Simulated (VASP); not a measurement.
Energy against volume of EuS (rock salt). These are PBE0 hybrid, VASP's PBE PAW potentials (set 64) (plane waves; VASP 6.6.1) values and carry that method's errors. Numerical set-up: 520 eV cut-off, 6×6×6 Γ-centred mesh, Gaussian smearing of 0.050 eV, potentials Eu_2 S.

The 4f electrons are frozen in the core of the lanthanide potential, so 4f levels, which can set the real gap, and their magnetism are missing.

```
V (Å³/atom)  E (eV/atom)
-----------  -----------
23.078          -6.30783
23.839          -6.32682
24.600          -6.33466
25.361          -6.33304
```

Q: Fit these four points and predict the energy of the run at 26.121 Å³/atom.

A: A cubic in V^(−2/3), the third-order Birch-Murnaghan form, passes through the four points with V0 = 24.84 Å³/atom and B0 = 62 GPa, and gives -6.3234 eV/atom there. The run gave -6.3234 eV/atom, +0.0 meV/atom from the fit; all five points give B0 = 62 GPa.

The compound is EuS in the rock salt structure. It was relaxed first, which changed the volume by -7 %. The cell's shape comes from a PBE relaxation.
